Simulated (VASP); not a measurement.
Write the native input for VASP 6.6.1 that does the following.

```
Task                   : single point
Functional             : PBE
Dispersion             : D3(BJ)
Potentials or basis    : VASP PAW PBE potentials, release 64 (Pd, Te)
Cutoff                 : 520 eV
k mesh                 : 12 × 12 × 1
Occupations            : gaussian, width 0.01 eV
Spin                   : no spin polarisation
Dipole correction      : yes
Further INCAR settings : ALGO = Fast; EDIFF = 1e-06; NBANDS = 18
```

The structure of Te2Pd lies in POSCAR:

```
Te2Pd
1.0
    3.9680000000      0.0000000000      0.0000000000
   -1.9840000000      3.4363888022      0.0000000000
    0.0000000000      0.0000000000     32.0000000000
Pd Te
1 2
Direct
    0.0000000000      0.0000000000      0.5000000000
    0.3333333333      0.6666666667      0.5446093750
    0.6666666667      0.3333333333      0.4553906250
```

The cell was built by a generator and needn't be a form met in nature.

One way to write it, as run:

INCAR

```
SYSTEM = Te2Pd
PREC     = Accurate       ! precision mode
ENCUT    = 520            ! plane-wave cutoff, eV
EDIFF    = 1E-6           ! SCF threshold, eV
ISMEAR   = 0              ! smearing method
SIGMA    = 0.01           ! smearing width, eV
LREAL    = .False.        ! projectors in reciprocal space
LASPH    = .True.         ! aspherical terms in the spheres
NELM     = 100            ! most SCF steps
ALGO     = Fast           ! electronic algorithm
ISIF     = 2              ! what is computed and relaxed
LWAVE    = .False.        ! write WAVECAR
LCHARG   = .True.         ! write CHGCAR
LDIPOL   = .True.       
IDIPOL   = 3            
DIPOL    = 0.5 0.5 0.500
GGA      = PE             ! functional
IVDW     = 12             ! dispersion correction
LELF     = .True.         ! ELF
LVHAR    = .True.       
LVACPOTAV= .True.       
NBANDS   = 18             ! bands
```

KPOINTS

```
Automatic mesh
0
Gamma
  12 12 1
  0 0 0
```

Potentials or basis: VASP PAW PBE potentials, release 64 (Pd, Te).

Command:

```bash
$ cat potpaw_PBE.64/Pd/POTCAR potpaw_PBE.64/Te/POTCAR > POTCAR
$ mpirun -np 1 vasp_std > vasp.out
```

Results of the run:

```
Largest force                          : 0.221 eV/Å
Band gap on the k mesh                 : 0.08 eV, indirect (least direct gap 0.76 eV)
Dispersion energy per atom             : -0.329 eV
Ionisation potential of the upper face : 4.47 eV
```

Caveat: spin-orbit coupling is left out, which moves the levels of the heavy elements.

Run time: 2.3 min on 1 thread of Intel(R) Xeon(R) 6975P-C (Granite Rapids), on a shared host, peak memory 0.59 GiB.
